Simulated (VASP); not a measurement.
Here is the system:

```xyz
2
Lattice="0.0000 3.3553 3.3553 3.3553 0.0000 3.3553 3.3553 3.3553 0.0000" Properties=species:S:1:pos:R:3 pbc="T T T"
Sr     0.0000     0.0000     0.0000
Te     3.3553     3.3553     3.3553
```

These are r2SCAN meta-GGA, VASP's PBE PAW potentials (set 64) (plane waves; VASP) values and carry that method's errors. Settings: 480 eV cut-off, 6×6×6 Γ-centred mesh, Gaussian smearing of 0.050 eV, potentials Sr_sv Te.

Energy and stress use the plane-wave basis of the starting cell.

Q: The ions, cell shape and volume at an external pressure of 15.0 GPa are relaxed. What does this cell relax into?

A: 
```xyz
2
Lattice="0.0000 3.0848 3.0848 3.0848 0.0000 3.0848 3.0848 3.0848 0.0000" Properties=species:S:1:pos:R:3 pbc="T T T"
Sr     0.0000     0.0000     0.0000
Te     3.0848     3.0848     3.0848
```
Space group Fm-3m (225), at a tolerance of 0.03 Å.

Q: How do energy and volume change from the first to the last step?

A: The energy (σ→0) changes by +317.3 meV/atom and the volume by -22.3 %, in 7 ionic steps.

```
step  E(σ→0) (eV)  max force (eV/Å)  pressure (GPa)  volume (Å³)
----  -----------  ----------------  --------------  -----------
1        -44.5960             0.000            0.01        75.55
2        -40.6841             0.000           61.60        43.13
3        -44.0639             0.000           13.29        59.87
4        -43.9858             0.000           14.60        58.98
5        -43.9577             0.000           15.06        58.67
6        -43.9660             0.000           14.92        58.76
7        -43.9614             0.000           15.00        58.71
```

The compound is SrTe in the rock salt structure. This run relaxes it under an external pressure of 15 GPa. Symmetry was kept, so distortions that lower it aren't found. Nor is the change to the CsCl structure, which SrTe undergoes under pressure: the relaxed cell is the compressed rock salt phase, not necessarily the stable one.
